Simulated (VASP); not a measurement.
# TePb2Se (R-3m) in VASP: further runs, part 2 of 3

VASP 6.6.1.

### Step 3. Band structure, PBEsol

This run uses another cell than the first one, of 30.75 Å³/atom, 0.955 times its volume.

INCAR reads:

```
SYSTEM = TePb2Se
PREC = Accurate
ENCUT = 520
EDIFF = 1E-6
ISMEAR = 0
SIGMA = 0.02
LREAL = .FALSE.
LASPH = .TRUE.
NELM = 60
ALGO = Normal
ISIF = 2
LWAVE = .FALSE.
LCHARG = .FALSE.
GGA = PS
```

KPOINTS reads:

```
Automatic mesh
0
G
  3 3 3
  0 0 0
```

POSCAR reads:

```
TePb2Se                                 
1.0
   -0.0000000001     -3.1595622590     -3.1595622588
   -3.1595622590     -0.0000000001     -3.1595622588
    3.0535515167      3.0535515167     -6.2131137852
  Pb              Te              Se            
     2     1     1
Direct
     0.5053965012560724    0.5053965012560724    0.4838104962315610
     0.9946034987439276    0.9946034987439276    0.0161895037684390
     0.7500000000000000    0.7500000000000000    0.7500000000000000
     0.2500000000000000    0.2500000000000000    0.2500000000000000
```

KPOINTS_OPT reads:

```
path GLB1,BZGX,QFP1Z,LP
10
line-mode
reciprocal
 0.0000000000  0.0000000000  0.0000000000  G
 0.0000000000 -0.5000000000  0.0000000000  L

 0.0000000000 -0.5000000000  0.0000000000  L
 0.3749999999 -0.3125000000  0.1875000000  B1

 0.3125000000 -0.3125000000  0.5000000000  B
 0.0000000000  0.0000000000  0.5000000000  Z

 0.0000000000  0.0000000000  0.5000000000  Z
 0.0000000000  0.0000000000  0.0000000000  G

 0.0000000000  0.0000000000  0.0000000000  G
 0.3437500000 -0.3437500000  0.0000000000  X

 0.3437500000 -0.3125000000  0.3437500000  Q
 0.5000000000  0.0000000000  0.5000000000  F

 0.5000000000  0.0000000000  0.5000000000  F
 0.4687500001  0.0000000000  0.6562500000  P1

 0.4687500001  0.0000000000  0.6562500000  P1
 0.0000000000  0.0000000000  0.5000000000  Z

 0.0000000000 -0.5000000000  0.0000000000  L
 0.0000000000 -0.4687500001  0.3437500000  P
```

Potentials or basis: VASP PAW PBE potentials, release 64 (Pb_d, Te, Se).

Command:

```bash
$ cat potpaw_PBE.64/Pb_d/POTCAR potpaw_PBE.64/Te/POTCAR potpaw_PBE.64/Se/POTCAR > POTCAR
$ mpirun -np 1 vasp_std > vasp.out
```

OUTCAR:

```text
SYSTEM = TePb2Se
   PREC = Accurate
   ENCUT = 520
   EDIFF = 1E-6
   ISMEAR = 0
   LREAL = .FALSE.
   LASPH = .TRUE.
   NELM = 60
   ISIF = 2
   GGA = PS

 ion  position               nearest neighbor table
   1  0.505  0.505  0.484-   4 3.07   4 3.07   4 3.07   3 3.20   3 3.20   3 3.20
   2  0.995  0.995  0.016-   4 3.07   4 3.07   4 3.07   3 3.20   3 3.20   3 3.20
   3  0.750  0.750  0.750-   1 3.20   1 3.20   2 3.20   2 3.20   1 3.20   2 3.20
   4  0.250  0.250  0.250-   2 3.07   2 3.07   1 3.07   1 3.07   1 3.07   2 3.07

  LATTYP: Found a trigonal (rhomboedric) cell.
 ALAT       =     7.5664480822
 COS(alpha) =     0.8256308213

  Lattice vectors:

 A1 = (   3.0535515168,   6.2131137757,  -3.0535515264)
 A2 = (   6.2131137757,   3.0535515168,  -3.0535515264)
 A3 = (   3.0535515167,   3.0535515167,  -6.2131137852)

Analysis of symmetry for initial positions (statically):
=====================================================================
 Subroutine PRICEL returns:
 Original cell was already a primitive cell.

 Routine SETGRP: Setting up the symmetry group for a
 trigonal (rhombohedral) supercell.

 Subroutine GETGRP returns: Found 12 space group operations
 (whereof  6 operations were pure point group operations)
 out of a pool of 12 trial point group operations.

The static configuration has the point symmetry C_3v.
 The point group associated with its full space group is D_3d.

Analysis of symmetry for dynamics (positions and initial velocities):
=====================================================================
 Subroutine PRICEL returns:
 Original cell was already a primitive cell.

 Routine SETGRP: Setting up the symmetry group for a
 trigonal (rhombohedral) supercell.

 Subroutine GETGRP returns: Found 12 space group operations
 (whereof  6 operations were pure point group operations)
 out of a pool of 12 trial point group operations.

The dynamic configuration has the point symmetry C_3v.
[... 105 lines left out ...]
     AMIX_MAG =   1.60;   BMIX_MAG =  1.00
  volume/ion in A,a.u.               =      30.75       207.50
  Fermi-wavevector in a.u.,A,eV,Ry     =   1.125825  2.127500 17.245129  1.267481
  Thomas-Fermi vector in A             =   2.262504
   LORBIT       =      0    0 simple, 1 ext, 2 COOP (PROOUT), +10 PAW based schemes
   GGA     = PS    functional components
   LHFCALC =     F    Hartree Fock is set to
   AEXX    =    0.0000 exact exchange contribution
   IVDW    =     0    specifies the selected vdW correction
   LEPSILON=     F    determine dielectric tensor
   LRPA    =     F    only Hartree local field effects (RPA)
 non-spin polarized calculation
 Gauss-broadening in eV      SIGMA  =   0.02
  energy-cutoff  :      520.00
  volume of cell :      122.99
 maximum number of plane-waves:      3321
 NGX is ok and might be reduce to    36
   NGX = 17   NGY = 17   NGZ = 29

 number of electron      40.0000005 magnetization

 Free energy of the ion-electron system (eV)
  ---------------------------------------------------
  ext. energy  EPLUGINS =         0.00000000
  ---------------------------------------------------
  free energy    TOTEN  =       -17.14364110 eV

  energy without entropy =      -17.14364110  energy(sigma->0) =      -17.14364110

 E-fermi :   5.3925     XC(G=0):  -9.6588

 val. band max:        5.2554826361   @ k =   0.0000   0.0000   0.0000
 cond. band min:       5.7369286201   @ k =   0.0000   0.0000   0.0000
 fundamental gap:      0.4814459840
 Fermi energy:         5.3924880516

 k-point     1 :       0.0000    0.0000    0.0000
  band No.  band energies     occupation
      1     -11.3612      2.00000
      2     -11.3612      2.00000
      3     -11.3383      2.00000
      4     -11.3383      2.00000
      5     -11.3349      2.00000
      6     -11.3348      2.00000
[... 151 lines left out ...]
     23       8.9988      0.00000
     24       9.0709      0.00000

------------------------ aborting loop because EDIFF is reached ----------------------------------------

  FORCE on cell =-STRESS in cart. coord.  units (eV):
  Direction    XX          YY          ZZ          XY          YZ          ZX
  --------------------------------------------------------------------------------------
  -------------------------------------------------------------------------------------
  Total       -0.0333579     -0.0333579     -0.0333579     -0.0079798      0.0079798      0.0079798
  in kB       -0.4345471     -0.4345471     -0.4345471     -0.1039516      0.1039516      0.1039516
  external PRESSURE =      -0.4345471 kB  Pullay stress =       0.0000000 kB

 VOLUME and BASIS-vectors are now :
 -----------------------------------------------------------------------------
  energy-cutoff  :      520.00
  volume of cell :      122.99
      direct lattice vectors                 reciprocal lattice vectors
    -0.000000000 -3.159562259 -3.159562259     0.078444046 -0.238055494 -0.078444046
    -3.159562259 -0.000000000 -3.159562259    -0.238055494  0.078444046 -0.078444046
     3.053551517  3.053551517 -6.213113785     0.081167403  0.081167403 -0.081167403

 POSITION                                       TOTAL-FORCE (eV/Angst)
 -----------------------------------------------------------------------------------
     -0.11949     -0.11949     -6.19963         0.000552      0.000552     -0.000552
     -3.09308     -3.09308     -6.38561        -0.000552     -0.000552      0.000552
     -0.07951     -0.07951     -9.39918        -0.000000      0.000000     -0.000000
     -0.02650     -0.02650     -3.13306         0.000000     -0.000000     -0.000000
 -----------------------------------------------------------------------------------
    total drift:                                0.000000     -0.000000      0.000000

  FREE ENERGIE OF THE ION-ELECTRON SYSTEM (eV)
  ---------------------------------------------------
  free  energy   TOTEN  =       -17.1436410998 eV

  energy  without entropy=      -17.1436410998  energy(sigma->0) =      -17.14364110
```

stdout:

```text
POSCAR found type information on POSCAR PbTeSe
 POSCAR found :  3 types and       4 ions
 scaLAPACK will be used
 -----------------------------------------------------------------------------
|                                                                             |
|                                                                             |
|     You enforced a specific xc type in the INCAR file but a different       |
|     I HOPE YOU KNOW WHAT YOU ARE DOING!                                     |
|                                                                             |
 -----------------------------------------------------------------------------

 LDA part: xc-table for (Slater+PW92), standard interpolation
 POSCAR, INCAR and KPOINTS ok, starting setup
 FFT: planning ... GRIDC
 FFT: planning ... GRID_SOFT
 FFT: planning ... GRID
 WAVECAR not read
 entering main loop
 Start KPOINTS_OPT (optional k-point list driver)
k-point batch [1-6\90]
k-point batch [7-12\90]
k-point batch [13-18\90]
k-point batch [19-24\90]
k-point batch [25-30\90]
k-point batch [31-36\90]
k-point batch [37-42\90]
k-point batch [43-48\90]
k-point batch [49-54\90]
k-point batch [55-60\90]
k-point batch [61-66\90]
k-point batch [67-72\90]
k-point batch [73-78\90]
k-point batch [79-84\90]
k-point batch [85-90\90]
```

Run time: 78 s. Hardware: 1 thread of Intel Xeon 6975P-C (Granite Rapids), shared host; peak memory 0.27 GiB.

Results:

| Property | Result |
| --- | --- |
| Free energy | -17.1436 eV |
| Pressure | 0.0 GPa |
| Band gap on the k mesh | 0.48 eV, direct |
| Band gap along the path | 0.33 eV, indirect (least direct gap 0.40 eV) |

Levels at the corners of the path, in eV from the valence-band top:
| point | band 18 | band 19 | band 20 | band 21 | band 22 | band 23 |
| --- | --- | --- | --- | --- | --- | --- |
| Γ | -1.04 | -1.04 | -0.15 | 0.33 | 1.25 | 1.25 |
| L | -2.17 | -2.14 | -2.04 | 3.03 | 3.04 | 3.41 |
| L | -2.17 | -2.14 | -2.04 | 3.03 | 3.04 | 3.41 |
| B1 | -2.60 | -1.39 | -1.35 | 2.23 | 2.53 | 3.29 |
| B | -2.60 | -1.39 | -1.35 | 2.23 | 2.53 | 3.29 |
| Z | -1.18 | -1.02 | -0.84 | 1.90 | 2.16 | 2.43 |
| Z | -1.18 | -1.02 | -0.84 | 1.90 | 2.16 | 2.43 |
| Γ | -1.04 | -1.04 | -0.15 | 0.33 | 1.25 | 1.25 |
| Γ | -1.04 | -1.04 | -0.15 | 0.33 | 1.25 | 1.25 |
| X | -2.23 | -1.94 | -0.61 | 1.53 | 2.92 | 3.20 |
| Q | -2.23 | -1.94 | -0.61 | 1.53 | 2.92 | 3.20 |
| F | -1.17 | -1.16 | 0.00 | 0.40 | 1.39 | 1.50 |
| F | -1.17 | -1.16 | 0.00 | 0.40 | 1.39 | 1.50 |
| P1 | -1.85 | -1.39 | -0.64 | 0.97 | 1.71 | 2.46 |
| P1 | -1.85 | -1.39 | -0.64 | 0.97 | 1.71 | 2.46 |
| Z | -1.18 | -1.02 | -0.84 | 1.90 | 2.16 | 2.43 |
| L | -2.17 | -2.14 | -2.04 | 3.03 | 3.04 | 3.41 |
| P | -1.85 | -1.39 | -0.64 | 0.97 | 1.71 | 2.46 |

Caveat: the k mesh is coarse (spacing up to 0.55 Å⁻¹), so the values aren't converged; the PAW data sets were made with another functional, which shifts forces and pressure a little; spin-orbit coupling is left out, which as a rule narrows the gap of such compounds by several tenths of an eV; the mesh misses the band edges, which the band path finds closer together.

(Part 2 of 3 ends here.)
